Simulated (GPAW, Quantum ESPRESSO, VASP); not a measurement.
# Se (P1, 3 atoms in the cell) computed with different codes at matched settings

Self-consistent single point, at a second geometry (atoms moved at random). First geometry:

```xyz
3
Lattice="2.2103 -3.8284 0.0000 2.2103 3.8284 0.0000 0.0000 0.0000 5.0074" Properties=species:S:1:pos:R:3 pbc="T T T"
Se     0.4973     0.8614     3.3383
Se     3.4260     0.0000     0.0000
Se     0.4973    -0.8614     1.6691
```

Second geometry:
```
Se
1.0
    2.21035    -3.82843     0.00000
    2.21035     3.82843     0.00000
    0.00000     0.00000     5.00742
Se
3
Direct
  0.00695   0.23102   0.67089
  0.77637   0.77277   0.99961
  0.21668   0.99620   0.32951
```

Shared settings, as Quantum ESPRESSO writes them: occupations = smearing; smearing = fermi-dirac; degauss = 0.000734986 Ry; K_POINTS = automatic 6 6 5 0 0 0. Potentials and cutoffs stand in the table.

```
code                                                          model  ΔF from the first geometry (meV/atom)  pressure (GPa)  largest force (eV/Å)  gap on the mesh (eV)  cutoff
----------------  -------------------------------------------------  -------------------------------------  --------------  --------------------  --------------------  ------
GPAW                   PBE, GPAW PAW datasets PBE (gpaw-data 1.0.1)                                    4.0            1.19                 0.438                 1.219  550 eV
Quantum ESPRESSO  PBE, SSSP 1.1.2 efficiency (PBE) pseudopotentials                                    3.9            1.15                 0.428                 1.223   40 Ry
VASP                        PBE, VASP's PBE PAW potentials (set 64)                                    4.1            1.30                 0.449                 1.222  300 eV
```

Size of the force on each atom (eV/Å): Sizes of forces hide their directions.

| code | Se1 | Se2 | Se3 |
|---|---|---|---|
| GPAW | 0.198 | 0.261 | 0.438 |
| Quantum ESPRESSO | 0.197 | 0.251 | 0.428 |
| VASP | 0.200 | 0.273 | 0.449 |

Gaps are read on the mesh.

The spread over the programs that give each value: ΔF from the first geometry within 0.2 meV/atom; pressure within 0.15 GPa; largest force within 0.021 eV/Å; gap on the mesh within 0.004 eV.

VASP's run is marked for a possible Pulay error in its stress at this cutoff; no cutoff test was made.

The starting cell has typed, rounded lattice constants, without a prior relaxation at this level. Its lattice was rescaled by a random factor within 2.5 % of one. For this run, on top of that: atoms moved at random.

Left out of this page: unnamed code, CP2K, PySCF, Elk, FLEUR and SIESTA (not drawn, or without a comparable value).
